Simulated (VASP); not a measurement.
# NaTlF2 (CuAu-ordered zincblende type (invented)) (P-4m2) in VASP: a series of runs, part 2 of 2

VASP 6.6.1. Earlier steps stand in the parts before.

### 3 Relaxation of the atoms, LDA (strain zz of +0.005)

File INCAR:

```
SYSTEM = NaTlF2
ALGO = Normal
EDIFF = 1E-6
EDIFFG = -0.002
ENCUT = 520
IBRION = 2
ISIF = 2
ISMEAR = 0
LASPH = .TRUE.
LCHARG = .FALSE.
LREAL = .FALSE.
LWAVE = .FALSE.
NELM = 60
NSW = 50
PREC = Accurate
SIGMA = 0.01
```

File KPOINTS:

```
k-points
0
G
  6 6 4
  0 0 0
```

File POSCAR:

```
NaTlF2
1.0
    3.6722013374      0.0000000000      0.0000000000
    0.0000000000      3.6722013374      0.0000000000
    0.0000000000      0.0000000000      5.7879761626
Na Tl F
1 1 2
Direct
    0.0000000000      0.0000000000      0.0000000000
    0.5000000000      0.5000000000      0.5000000000
    0.0000000000      0.5000000000      0.2013504380
    0.5000000000      0.0000000000      0.7986495620
```

Potentials or basis: VASP PAW LDA potentials, release 64 (Na_pv, Tl_d, F).

The run is started by

```sh
$ cat potpaw_LDA.64/Na_pv/POTCAR potpaw_LDA.64/Tl_d/POTCAR potpaw_LDA.64/F/POTCAR > POTCAR
$ mpirun -np 1 vasp_std > vasp.out
```

OUTCAR:

```text
SYSTEM = NaTlF2
   EDIFF = 1E-6
   EDIFFG = -0.002
   ENCUT = 520
   IBRION = 2
   ISIF = 2
   ISMEAR = 0
   LASPH = .TRUE.
   LREAL = .FALSE.
   NELM = 60
   NSW = 50
   PREC = Accurate

 ion  position               nearest neighbor table
   1  0.000  0.000  0.000-   3 2.17   4 2.17   3 2.17   4 2.17
   2  0.500  0.500  0.500-   3 2.52   4 2.52   4 2.52   3 2.52
   3  0.000  0.500  0.201-   1 2.17   1 2.17   2 2.52   2 2.52
   4  0.500  0.000  0.799-   1 2.17   1 2.17   2 2.52   2 2.52

  LATTYP: Found a simple tetragonal cell.
 ALAT       =     3.6722013374
 C/A-ratio  =     1.5761598101

  Lattice vectors:

 A1 = (   3.6722013374,   0.0000000000,   0.0000000000)
 A2 = (   0.0000000000,   3.6722013374,   0.0000000000)
 A3 = (   0.0000000000,   0.0000000000,   5.7879761626)

Analysis of symmetry for initial positions (statically):
=====================================================================
 Subroutine PRICEL returns:
 Original cell was already a primitive cell.

 Routine SETGRP: Setting up the symmetry group for a
 simple tetragonal supercell.

 Subroutine GETGRP returns: Found  8 space group operations
 (whereof  8 operations were pure point group operations)
 out of a pool of 16 trial point group operations.

The static configuration has the point symmetry D_2d.

Analysis of symmetry for dynamics (positions and initial velocities):
=====================================================================
 Subroutine PRICEL returns:
 Original cell was already a primitive cell.

 Routine SETGRP: Setting up the symmetry group for a
 simple tetragonal supercell.

 Subroutine GETGRP returns: Found  8 space group operations
 (whereof  8 operations were pure point group operations)
 out of a pool of 16 trial point group operations.

The dynamic configuration has the point symmetry D_2d.

 Subroutine INISYM returns: Found  8 space group operations
 (whereof  8 operations are pure point group operations),
 and found     1 'primitive' translations

----------------------------------------------------------------------------------------

                                     Primitive cell

  volume of cell :      78.0512

  direct lattice vectors                    reciprocal lattice vectors
     3.672201337  0.000000000  0.000000000     0.272316223  0.000000000  0.000000000
     0.000000000  3.672201337  0.000000000     0.000000000  0.272316223  0.000000000
     0.000000000  0.000000000  5.787976163     0.000000000  0.000000000  0.172771962

  length of vectors
     3.672201337  3.672201337  5.787976163     0.272316223  0.272316223  0.172771962

  position of ions in fractional coordinates (direct lattice)
     0.000000000  0.000000000  0.000000000
     0.500000000  0.500000000  0.500000000
     0.000000000  0.500000000  0.201350438
     0.500000000  0.000000000  0.798649562

  ion indices of the primitive-cell ions
   primitive index   ion index
                 1           1
                 2           2
                 3           3
                 4           4

[... 33 lines left out ...]
  0.333333  0.166667  0.000000      8.000000
[... 16 lines left out ...]
  0.333333  0.000000  0.500000      4.000000
  0.500000  0.000000  0.500000      2.000000
 [... further k-points ...]
   k-points           NKPTS =     30   k-points in BZ     NKDIM =     30   number of bands    NBANDS=     21
   number of dos      NEDOS =    301   number of ions     NIONS =      4
   total plane-waves  NPLWV =  37632
   dimension x,y,z NGX =    28 NGY =   28 NGZ =   48
   dimension x,y,z NGXF=    56 NGYF=   56 NGZF=   96
   ions per type =               1   1   2
   NGX,Y,Z   is equivalent  to a cutoff of  12.68, 12.68, 13.79 a.u.
   NGXF,Y,Z  is equivalent  to a cutoff of  25.35, 25.35, 27.57 a.u.
 SYSTEM =  NaTlF2
   PREC   = accura    normal or accurate (medium, high low for compatibility)
   ISTART =      0    job   : 0-new  1-cont  2-samecut
   ICHARG =      2    charge: 1-file 2-atom 10-const
   ISPIN  =      1    spin polarized calculation?
   LNONCOLLINEAR =      F non collinear calculations
   LSORBIT =      F    spin-orbit coupling
   LASPH  =      T    aspherical Exc in radial PAW
   ENCUT  =  520.0 eV  38.22 Ry    6.18 a.u.   6.83  6.83 10.76*2*pi/ulx,y,z
   NELM   =     60;   NELMIN=  2; NELMDL= -5     # of ELM steps
   EDIFF  = 0.1E-05   stopping-criterion for ELM
   LREAL  =      F    real-space projection
   EDIFFG = -.2E-02   stopping-criterion for IOM
   NSW    =     50    number of steps for IOM
   IBRION =      2    ionic relax: 0-MD 1-quasi-New 2-CG
   NFREE  =      1    steps in history (QN), initial steepest desc. (CG)
   ISIF   =      2    stress and relaxation
   ISYM   =      2    0-nonsym 1-usesym 2-fastsym
   POTIM  = 0.5000    time-step for ionic-motion
   TEBEG  =    0.0;   TEEND  =   0.0 temperature during run
   PSTRESS=    0.0 pullay stress
   NELECT =      34.0000    total number of electrons
   NUPDOWN=      -1.0000    fix difference up-down
   EMIN   =  10.00;   EMAX   =-10.00  energy-range for DOS
   EFERMI =   0.00;   METHOD = LEGACY
   ISMEAR =     0;   SIGMA  =   0.01  broadening in eV -4-tet -1-fermi 0-gaus
   EFERMI_NEDOS =   21; number of points for ismear=-14 and -15
   IALGO  =     38    algorithm
   IMIX   =      4    mixing-type and parameters
     AMIX     =   0.40;   BMIX     =  1.00
     AMIX_MAG =   1.60;   BMIX_MAG =  1.00
  volume/ion in A,a.u.               =      19.51       131.68
  Fermi-wavevector in a.u.,A,eV,Ry     =   1.241008  2.345165 20.954343  1.540101
  Thomas-Fermi vector in A             =   2.375424
   LORBIT       =      0    0 simple, 1 ext, 2 COOP (PROOUT), +10 PAW based schemes
   GGA     = CA    functional components
   LHFCALC =     F    Hartree Fock is set to
   AEXX    =    0.0000 exact exchange contribution
   IVDW    =     0    specifies the selected vdW correction
   LEPSILON=     F    determine dielectric tensor
   LRPA    =     F    only Hartree local field effects (RPA)
 conjugate gradient relaxation of ions
 non-spin polarized calculation
 Gauss-broadening in eV      SIGMA  =   0.01
  energy-cutoff  :      520.00
  volume of cell :       78.05
 maximum number of plane-waves:      2133
 NGX is ok and might be reduce to    28
   NGX = 13   NGY = 13   NGZ = 21

--------------------------------------- Ionic step        1  -------------------------------------------

 number of electron      33.9999996 magnetization

 Free energy of the ion-electron system (eV)
  ---------------------------------------------------
  ext. energy  EPLUGINS =         0.00000000
  ---------------------------------------------------
  free energy    TOTEN  =       -17.30486380 eV

  energy without entropy =      -17.30486380  energy(sigma->0) =      -17.30486380

------------------------ aborting loop because EDIFF is reached ----------------------------------------

  FORCE on cell =-STRESS in cart. coord.  units (eV):
  Direction    XX          YY          ZZ          XY          YZ          ZX
  --------------------------------------------------------------------------------------
  -------------------------------------------------------------------------------------
  Total       -0.1155031     -0.1155031     -0.1425960      0.0000000      0.0000000      0.0000000
  in kB       -2.3709625     -2.3709625     -2.9271052      0.0000000      0.0000000      0.0000000
  external PRESSURE =      -2.5563434 kB  Pullay stress =       0.0000000 kB
[... 101 lines left out ...]
--------------------------------------- Ionic step        4  -------------------------------------------

 number of electron      33.9999997 magnetization

 Free energy of the ion-electron system (eV)
  ---------------------------------------------------
  ext. energy  EPLUGINS =         0.00000000
  ---------------------------------------------------
  free energy    TOTEN  =       -17.30492026 eV

  energy without entropy =      -17.30492026  energy(sigma->0) =      -17.30492026

 E-fermi :   0.7678     XC(G=0):  -9.0355

 val. band max:        0.7183967374   @ k =   0.5000   0.5000   0.5000
 cond. band min:       2.8439472199   @ k =   0.5000   0.0000   0.0000
 fundamental gap:      2.1255504824
 Fermi energy:         0.7677513372

 k-point     1 :       0.0000    0.0000    0.0000
  band No.  band energies     occupation
      1     -21.0238      2.00000
      2     -20.5409      2.00000
      3     -20.5409      2.00000
      4     -20.4970      2.00000
      5     -19.9233      2.00000
      6      -9.2626      2.00000
[... 565 lines left out ...]
     20       7.9004      0.00000
     21       9.7028      0.00000

 [... further k-points ...]

------------------------ aborting loop because EDIFF is reached ----------------------------------------

  FORCE on cell =-STRESS in cart. coord.  units (eV):
  Direction    XX          YY          ZZ          XY          YZ          ZX
  --------------------------------------------------------------------------------------
  -------------------------------------------------------------------------------------
  Total       -0.1104959     -0.1104959     -0.1251821      0.0000000      0.0000000      0.0000000
  in kB       -2.2681772     -2.2681772     -2.5696458      0.0000000      0.0000000      0.0000000
  external PRESSURE =      -2.3686667 kB  Pullay stress =       0.0000000 kB
[... 19 lines left out ...]
  FREE ENERGIE OF THE ION-ELECTRON SYSTEM (eV)
  ---------------------------------------------------
  free  energy   TOTEN  =       -17.3049202582 eV

  energy  without entropy=      -17.3049202582  energy(sigma->0) =      -17.30492026

 reached required accuracy - stopping structural energy minimisation
```

OSZICAR:

```text
N       E                     dE             d eps       ncg     rms          rms(c)
DAV:   1     0.296141224812E+03    0.29614E+03   -0.18602E+04  1276   0.167E+03
DAV:   2     0.575957807739E+01   -0.29038E+03   -0.27896E+03  1446   0.418E+02
[... 23 lines left out ...]
DAV:   5    -0.173049192347E+02   -0.46559E-06   -0.73777E-06  1380   0.185E-02
   3 F= -.17304919E+02 E0= -.17304919E+02  d E =-.554308E-04
       N       E                     dE             d eps       ncg     rms          rms(c)
DAV:   1    -0.173049119400E+02    0.68291E-05   -0.46335E-03  1260   0.506E-01    0.688E-03
DAV:   2    -0.173049205922E+02   -0.86523E-05   -0.92584E-05  1275   0.711E-02    0.487E-03
DAV:   3    -0.173049202582E+02    0.33404E-06   -0.59507E-07   882   0.790E-03
   4 F= -.17304920E+02 E0= -.17304920E+02  d E =-.564543E-04
```

It took 1.7 min on 1 thread of AMD EPYC 7R43 (Zen 3), shared host; peak memory 0.15 GiB.

Results:

| Item | Value |
| --- | --- |
| Free energy | -17.3049 eV |
| Energy gained by relaxing | 0.0 meV/atom |
| Ionic steps | 4 |
| Pressure after relaxing | -0.2 GPa |
| Band gap on the k mesh | 2.13 eV (least direct gap 2.96 eV) |

Final structure:
```cif
data_structure
_symmetry_space_group_name_H-M 'P 1'
_symmetry_Int_Tables_number 1
_cell_length_a 3.6722
_cell_length_b 3.6722
_cell_length_c 5.7880
_cell_angle_alpha 90.000
_cell_angle_beta 90.000
_cell_angle_gamma 90.000
_cell_volume 78.05
loop_
_atom_site_label
_atom_site_type_symbol
_atom_site_fract_x
_atom_site_fract_y
_atom_site_fract_z
_atom_site_occupancy
Na1 Na 0.00000 0.00000 0.00000 1
Tl1 Tl 0.50000 0.50000 0.50000 1
F1 F 0.00000 0.50000 0.20186 1
F2 F 0.50000 0.00000 0.79814 1
```

Caveat: the cell differs from its parent crystal (strain zz of +0.005); spin-orbit coupling is left out, which moves the levels of the heavy elements. A k mesh can miss the band edges.
